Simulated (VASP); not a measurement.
Method: LDA (Ceperley-Alder, Perdew-Zunger), VASP's LDA PAW potentials (set 64) (plane waves; VASP).

VASP input:

INCAR:
```
SYSTEM = BaSi2
PREC = Accurate; ENCUT = 400; LREAL = Auto
LASPH = .TRUE.
EDIFF = 1E-6; NELM = 100; ALGO = Normal
LMAXMIX = 4
ISMEAR = 0; SIGMA = 0.05
IBRION = 2; NSW = 60; ISIF = 3
EDIFFG = -0.02
LWAVE = .FALSE.; LCHARG = .FALSE.
```

POSCAR:
```
BaSi2
1.0
  8.8040550793   0.0000000000   0.0000000000
  0.0000000000   6.5963715515   0.0000000000
  0.0000000000   0.0000000000  11.3123127000
Ba Si
8 16
direct
  0.8412264806   0.2500000000   0.9049932237
  0.1587735194   0.7500000000   0.0950067763
  0.6587735194   0.7500000000   0.4049932237
  0.3412264806   0.2500000000   0.5950067763
  0.0149284208   0.2500000000   0.3078434150
  0.9850715792   0.7500000000   0.6921565850
  0.4850715792   0.7500000000   0.8078434150
  0.5149284208   0.2500000000   0.1921565850
  0.8068190050   0.5692832570   0.1457154191
  0.1931809950   0.4307167430   0.8542845809
  0.6931809950   0.4307167430   0.6457154191
  0.3068190050   0.5692832570   0.3542845809
  0.3068190050   0.9307167430   0.3542845809
  0.6931809950   0.0692832570   0.6457154191
  0.1931809950   0.0692832570   0.8542845809
  0.8068190050   0.9307167430   0.1457154191
  0.3036794733   0.7500000000   0.5364699505
  0.6963205267   0.2500000000   0.4635300495
  0.1963205267   0.2500000000   0.0364699505
  0.8036794733   0.7500000000   0.9635300495
  0.0816440704   0.7500000000   0.4090957086
  0.9183559296   0.2500000000   0.5909042914
  0.4183559296   0.2500000000   0.9090957086
  0.5816440704   0.7500000000   0.0909042914
```

File KPOINTS:
```
kpoints
0
Gamma
  3 3 2
0 0 0
```

POTCAR, in this order: Ba_sv Si (LDA.64 set). Program: vasp_std.

The run wrote:

**OUTCAR**
```
 ion  position               nearest neighbor table
   1  0.841  0.250  0.905-  10 3.37  15 3.37  20 3.38  20 3.38  14 3.42  11 3.42   9 3.46  16 3.46
                            19 3.46  22 3.62  23 3.72   6 4.28   6 4.28   8 4.34   7 4.68   7 4.68
   2  0.159  0.750  0.095-   9 3.37  16 3.37  19 3.38  19 3.38  13 3.42  12 3.42  15 3.46  10 3.46
                            20 3.46  21 3.62  24 3.72   5 4.28   5 4.28   7 4.34   8 4.68   8 4.68
   3  0.659  0.750  0.405-  12 3.37  13 3.37  18 3.38  18 3.38   9 3.42  16 3.42  14 3.46  11 3.46
                            17 3.46  24 3.62  21 3.72   8 4.28   8 4.28   6 4.34   5 4.68   5 4.68
   4  0.341  0.250  0.595-  11 3.37  14 3.37  17 3.38  17 3.38  10 3.42  15 3.42  12 3.46  13 3.46
                            18 3.46  23 3.62  22 3.72   7 4.28   7 4.28   5 4.34   6 4.68   6 4.68
   5  0.015  0.250  0.308-  18 3.31  22 3.31   9 3.34  16 3.34  13 3.36  12 3.36  19 3.46  21 3.54
                            21 3.54   2 4.28   2 4.28   4 4.34   8 4.59   8 4.59   3 4.68   3 4.68
   6  0.985  0.750  0.692-  17 3.31  21 3.31  10 3.34  15 3.34  14 3.36  11 3.36  20 3.46  22 3.54
                            22 3.54   1 4.28   1 4.28   3 4.34   7 4.59   7 4.59   4 4.68   4 4.68
   7  0.485  0.750  0.808-  20 3.31  24 3.31  11 3.34  14 3.34  10 3.36  15 3.36  17 3.46  23 3.54
                            23 3.54   4 4.28   4 4.28   2 4.34   6 4.59   6 4.59   1 4.68   1 4.68
   8  0.515  0.250  0.192-  19 3.31  23 3.31  12 3.34  13 3.34   9 3.36  16 3.36  18 3.46  24 3.54
                            24 3.54   3 4.28   3 4.28   1 4.34   5 4.59   5 4.59   2 4.68   2 4.68
   9  0.807  0.569  0.146-  20 2.38  16 2.38  24 2.39   5 3.34   8 3.36   2 3.37   3 3.42   1 3.46
  LATTYP: Found a simple orthorhombic cell.
 ALAT       =     6.5963715515
 B/A-ratio  =     1.3346815004
 C/A-ratio  =     1.7149295809
 Subroutine PRICEL returns:
 Original cell was already a primitive cell.
 Subroutine GETGRP returns: Found  8 space group operations
The static configuration has the point symmetry S_2 .
 The point group associated with its full space group is D_2h.
The dynamic configuration has the point symmetry S_2 .
 Subroutine INISYM returns: Found  8 space group operations
 Subroutine IBZKPT returns following result:
 Found      8 irreducible k-points:

 Following reciprocal coordinates:
            Coordinates               Weight
  0.000000  0.000000  0.000000      1.000000
  0.333333  0.000000  0.000000      2.000000
  0.000000  0.333333  0.000000      2.000000
  0.333333  0.333333  0.000000      4.000000
  0.000000  0.000000  0.500000      1.000000
  0.333333  0.000000  0.500000      2.000000
...
```

OSZICAR:
```
       N       E                     dE             d eps       ncg     rms          rms(c)
DAV:   1     0.748393927490E+03    0.74839E+03   -0.51255E+04  1376   0.116E+03
DAV:   2    -0.544889618960E+02   -0.80288E+03   -0.77937E+03  1856   0.235E+02
DAV:   3    -0.123940063469E+03   -0.69451E+02   -0.68422E+02  1680   0.695E+01
DAV:   4    -0.126540444859E+03   -0.26004E+01   -0.25950E+01  2096   0.124E+01
DAV:   5    -0.126600397774E+03   -0.59953E-01   -0.59919E-01  1744   0.200E+00    0.164E+01
DAV:   6    -0.122782169350E+03    0.38182E+01   -0.11840E+01  1608   0.719E+00    0.963E+00
DAV:   7    -0.122663630424E+03    0.11854E+00   -0.40783E+00  1848   0.397E+00    0.320E+00
DAV:   8    -0.122601382371E+03    0.62248E-01   -0.69659E-01  1584   0.163E+00    0.144E+00
DAV:   9    -0.122602964052E+03   -0.15817E-02   -0.78140E-02  1592   0.687E-01    0.300E-01
DAV:  10    -0.122600318162E+03    0.26459E-02   -0.19028E-02  1576   0.313E-01    0.153E-01
DAV:  11    -0.122600618191E+03   -0.30003E-03   -0.29820E-03  1712   0.126E-01    0.885E-02
DAV:  12    -0.122600550914E+03    0.67277E-04   -0.34180E-04  1600   0.472E-02    0.341E-02
DAV:  13    -0.122600555500E+03   -0.45858E-05   -0.63033E-05  1912   0.186E-02    0.504E-03
DAV:  14    -0.122600555489E+03    0.10598E-07   -0.59374E-06  1344   0.657E-03
   1 F= -.12260056E+03 E0= -.12260056E+03  d E =-.122601E+03
       N       E                     dE             d eps       ncg     rms          rms(c)
DAV:   1    -0.122609727980E+03   -0.91725E-02   -0.27399E-01  1524   0.157E+00    0.434E-01
DAV:   2    -0.122604359528E+03    0.53685E-02   -0.16221E-02  1640   0.361E-01    0.202E-01
DAV:   3    -0.122602523491E+03    0.18360E-02   -0.80576E-03  1584   0.255E-01    0.395E-02
DAV:   4    -0.122602600054E+03   -0.76562E-04   -0.47572E-04  1744   0.407E-02    0.305E-02
DAV:   5    -0.122602621484E+03   -0.21430E-04   -0.70935E-05  1640   0.167E-02    0.158E-02
DAV:   6    -0.122602629778E+03   -0.82939E-05   -0.17771E-05  1696   0.937E-03    0.832E-03
DAV:   7    -0.122602628358E+03    0.14196E-05   -0.29438E-06  1120   0.427E-03    0.537E-03
DAV:   8    -0.122602627788E+03    0.57045E-06   -0.21654E-06   976   0.328E-03
   2 F= -.12260263E+03 E0= -.12260263E+03  d E =-.207230E-02
       N       E                     dE             d eps       ncg     rms          rms(c)
DAV:   1    -0.122602928367E+03   -0.30001E-03   -0.96834E-03  1536   0.295E-01    0.812E-02
DAV:   2    -0.122602739881E+03    0.18849E-03   -0.56844E-04  1640   0.678E-02    0.378E-02
DAV:   3    -0.122602675713E+03    0.64169E-04   -0.27995E-04  1600   0.474E-02    0.752E-03
DAV:   4    -0.122602678386E+03   -0.26729E-05   -0.16533E-05  1560   0.761E-03    0.585E-03
DAV:   5    -0.122602679161E+03   -0.77579E-06   -0.24690E-06  1160   0.332E-03
   3 F= -.12260268E+03 E0= -.12260268E+03  d E =-.212367E-02
       N       E                     dE             d eps       ncg     rms          rms(c)
DAV:   1    -0.122604752568E+03   -0.20742E-02   -0.11738E-01  1424   0.894E-01    0.163E-01
DAV:   2    -0.122604542532E+03    0.21004E-03   -0.53690E-03  1560   0.213E-01    0.611E-02
DAV:   3    -0.122604399971E+03    0.14256E-03   -0.41888E-04  1840   0.543E-02    0.305E-02
DAV:   4    -0.122604373496E+03    0.26475E-04   -0.10248E-04  1696   0.284E-02    0.125E-02
DAV:   5    -0.122604374394E+03   -0.89841E-06   -0.94772E-06  1640   0.651E-03
   4 F= -.12260437E+03 E0= -.12260437E+03  d E =-.169523E-02
       N       E                     dE             d eps       ncg     rms          rms(c)
DAV:   1    -0.122606199077E+03   -0.18256E-02   -0.27446E-01  1400   0.137E+00    0.249E-01
DAV:   2    -0.122605705307E+03    0.49377E-03   -0.12568E-02  1552   0.326E-01    0.932E-02
DAV:   3    -0.122605374217E+03    0.33109E-03   -0.97770E-04  1840   0.828E-02    0.468E-02
DAV:   4    -0.122605312700E+03    0.61517E-04   -0.23766E-04  1688   0.432E-02    0.194E-02
DAV:   5    -0.122605314849E+03   -0.21488E-05   -0.22573E-05  1896   0.100E-02    0.844E-03
DAV:   6    -0.122605315293E+03   -0.44407E-06   -0.20927E-06  1024   0.367E-03
   5 F= -.12260532E+03 E0= -.12260532E+03  d E =-.263613E-02
       N       E                     dE             d eps       ncg     rms          rms(c)
DAV:   1    -0.122606599928E+03   -0.12851E-02   -0.19301E-01  1400   0.110E+00    0.117E-01
DAV:   2    -0.122607122457E+03   -0.52253E-03   -0.70861E-03  1554   0.235E-01    0.424E-02
DAV:   3    -0.122607131573E+03   -0.91160E-05   -0.39188E-04  2032   0.442E-02    0.218E-02
DAV:   4    -0.122607123951E+03    0.76220E-05   -0.23776E-05  1664   0.136E-02    0.792E-03
DAV:   5    -0.122607123765E+03    0.18672E-06   -0.41120E-06  1224   0.556E-03
   6 F= -.12260712E+03 E0= -.12260712E+03  d E =-.180847E-02
       N       E                     dE             d eps       ncg     rms          rms(c)
DAV:   1    -0.122605112324E+03    0.20116E-02   -0.17368E+00  1376   0.331E+00    0.352E-01
DAV:   2    -0.122609830049E+03   -0.47177E-02   -0.63914E-02  1568   0.706E-01    0.127E-01
DAV:   3    -0.122609911333E+03   -0.81284E-04   -0.35321E-03  2096   0.133E-01    0.655E-02
DAV:   4    -0.122609843959E+03    0.67374E-04   -0.21081E-04  1672   0.404E-02    0.236E-02
DAV:   5    -0.122609842257E+03    0.17017E-05   -0.37417E-05  1576   0.166E-02    0.843E-03
DAV:   6    -0.122609842050E+03    0.20706E-06   -0.19498E-06  1016   0.395E-03
   7 F= -.12260984E+03 E0= -.12260984E+03  d E =-.452676E-02
       N       E                     dE             d eps       ncg     rms          rms(c)
DAV:   1    -0.122611974810E+03   -0.21326E-02   -0.39349E-01  1388   0.164E+00    0.219E-01
DAV:   2    -0.122611898748E+03    0.76062E-04   -0.15232E-02  1600   0.350E-01    0.102E-01
DAV:   3    -0.122611566975E+03    0.33177E-03   -0.10471E-03  1936   0.808E-02    0.516E-02
DAV:   4    -0.122611481963E+03    0.85012E-04   -0.19141E-04  1648   0.384E-02    0.130E-02
DAV:   5    -0.122611481367E+03    0.59631E-06   -0.15517E-05  1848   0.970E-03    0.652E-03
DAV:   6    -0.122611481303E+03    0.63483E-07   -0.86318E-07   864   0.269E-03
   8 F= -.12261148E+03 E0= -.12261148E+03  d E =-.163925E-02
       N       E                     dE             d eps       ncg     rms          rms(c)
DAV:   1    -0.122611484278E+03   -0.29116E-05   -0.49058E-04  1448   0.580E-02    0.773E-03
DAV:   2    -0.122611484213E+03    0.65036E-07   -0.18862E-05  1608   0.123E-02    0.368E-03
DAV:   3    -0.122611483768E+03    0.44469E-06   -0.97795E-07   864   0.287E-03
   9 F= -.12261148E+03 E0= -.12261148E+03  d E =-.164172E-02
       N       E                     dE             d eps       ncg     rms          rms(c)
DAV:   1    -0.122612373102E+03   -0.88889E-03   -0.93519E-02  1388   0.824E-01    0.121E-01
DAV:   2    -0.122612349463E+03    0.23639E-04   -0.38987E-03  1624   0.178E-01    0.571E-02
DAV:   3    -0.122612236688E+03    0.11278E-03   -0.30297E-04  1832   0.482E-02    0.269E-02
DAV:   4    -0.122612211788E+03    0.24899E-04   -0.82798E-05  1816   0.252E-02    0.742E-03
DAV:   5    -0.122612211788E+03    0.57480E-09   -0.51020E-06  1408   0.526E-03
  10 F= -.12261221E+03 E0= -.12261221E+03  d E =-.728019E-03
```

**OUTCAR**
```
------------------------ aborting loop because EDIFF is reached ----------------------------------------
  FORCE on cell =-STRESS in cart. coord.  units (eV):
  Direction    XX          YY          ZZ          XY          YZ          ZX
  --------------------------------------------------------------------------------------
  Total        0.0734597     -0.3472642     -0.1829377     -0.0000000      0.0000000      0.0000000
  in kB        0.1801190     -0.8514719     -0.4485527     -0.0000000      0.0000000      0.0000000
  external PRESSURE =      -0.3733019 kB  Pullay stress =       0.0000000 kB
  volume of cell :      653.43
      direct lattice vectors                 reciprocal lattice vectors
     8.758307655 -0.000000000  0.000000000     0.114177309 -0.000000000  0.000000000
     0.000000000  6.602149999  0.000000000     0.000000000  0.151465810  0.000000000
     0.000000000  0.000000000 11.300423466     0.000000000  0.000000000  0.088492259
  FREE ENERGIE OF THE ION-ELECTRON SYSTEM (eV)
  ---------------------------------------------------
  free  energy   TOTEN  =      -122.6122117879 eV

  energy  without entropy=     -122.6122117879  energy(sigma->0) =     -122.61221179

 reached required accuracy - stopping structural energy minimisation
```
(Selected blocks of OUTCAR.)

File CONTCAR:
```
BaSi2
   1.00000000000000
     8.7583076549629748   -0.0000000000000000    0.0000000000000000
     0.0000000000000000    6.6021499986319494    0.0000000000000000
     0.0000000000000000    0.0000000000000000   11.3004234657527363
  Ba              Si
     8    16
Direct
     0.8380764441409454    0.2500000000000000    0.9061080862060064
     0.1619235558590544    0.7500000000000000    0.0938919137940007
     0.6619235558590546    0.7500000000000000    0.4061080862060064
     0.3380764441409456    0.2500000000000000    0.5938919137939936
     0.0164268467042319    0.2500000000000000    0.3098011606509977
     0.9835731532957680    0.7500000000000000    0.6901988393490025
     0.4835731532957681    0.7500000000000000    0.8098011606509975
     0.5164268467042320    0.2500000000000000    0.1901988393490024
     0.8095033098075801    0.5695816028248502    0.1467661450232327
     0.1904966901924199    0.4304183971751498    0.8532338549767672
     0.6904966901924199    0.4304183971751498    0.6467661450232328
     0.3095033098075802    0.5695816028248502    0.3532338549767674
     0.3095033098075802    0.9304183971751498    0.3532338549767674
     0.6904966901924199    0.0695816028248502    0.6467661450232328
     0.1904966901924199    0.0695816028248502    0.8532338549767672
     0.8095033098075801    0.9304183971751498    0.1467661450232327
     0.3054805018807494    0.7500000000000000    0.5357211595092605
     0.6945194981192506    0.2500000000000000    0.4642788404907393
     0.1945194981192505    0.2500000000000000    0.0357211595092607
     0.8054805018807494    0.7500000000000000    0.9642788404907395
     0.0828337604515961    0.7500000000000000    0.4074716231307175
     0.9171662395484039    0.2500000000000000    0.5925283768692826
     0.4171662395484038    0.2500000000000000    0.9074716231307174
     0.5828337604515961    0.7500000000000000    0.0925283768692825
```

**OUTCAR**
```
 val. band max:        3.8397045960   @ k =   0.0000   0.3333   0.0000

 cond. band min:       4.5271088653   @ k =   0.0000   0.3333   0.0000


 Fermi energy:         4.1539992941

 k-point     1 :       0.0000    0.0000    0.0000
  band No.  band energies     occupation
      1     -23.5633      2.00000
      2     -23.5530      2.00000
      3     -23.5488      2.00000
      4     -23.5488      2.00000
      5     -23.4843      2.00000
      6     -23.4781      2.00000
      7     -23.4747      2.00000
      8     -23.4710      2.00000
      9      -9.2416      2.00000
     10      -9.2067      2.00000
     11      -9.1414      2.00000
     12      -9.1350      2.00000
     13      -9.0694      2.00000
     14      -9.0181      2.00000
     15      -9.0093      2.00000
     16      -8.9833      2.00000
     17      -8.9710      2.00000
     18      -8.9639      2.00000
     19      -8.9478      2.00000
     20      -8.9275      2.00000
     21      -8.8825      2.00000
     22      -8.8359      2.00000
     23      -8.8080      2.00000
     24      -8.7985      2.00000
     25      -8.7865      2.00000
     26      -8.7620      2.00000
     27      -8.7518      2.00000
     28      -8.7395      2.00000
     29      -8.7321      2.00000
     30      -8.7237      2.00000
     31      -8.7090      2.00000
     32      -8.6975      2.00000
     33      -7.1681      2.00000
     34      -6.8394      2.00000
     35      -6.8029      2.00000
     36      -6.7512      2.00000
     37      -2.4059      2.00000
     38      -2.3412      2.00000
     39      -2.0766      2.00000
     40      -2.0327      2.00000
     41      -1.9537      2.00000
     42      -1.9273      2.00000
     43      -1.8937      2.00000
     44      -1.8800      2.00000
     45      -1.8096      2.00000
     46      -1.7254      2.00000
     47      -1.6612      2.00000
     48      -1.5212      2.00000
     49       0.1256      2.00000
     50       1.1389      2.00000
     51       1.4569      2.00000
...
```

Unless said otherwise, spin-orbit coupling is left out, though it shifts the bands of the heavy elements here.

The structure comes from a computed database's BaSi2 entry (Pnma); how it stands against other phases isn't given here. This run relaxes it. Symmetry was kept, so distortions that lower it aren't found. The start is the result of an earlier pass.
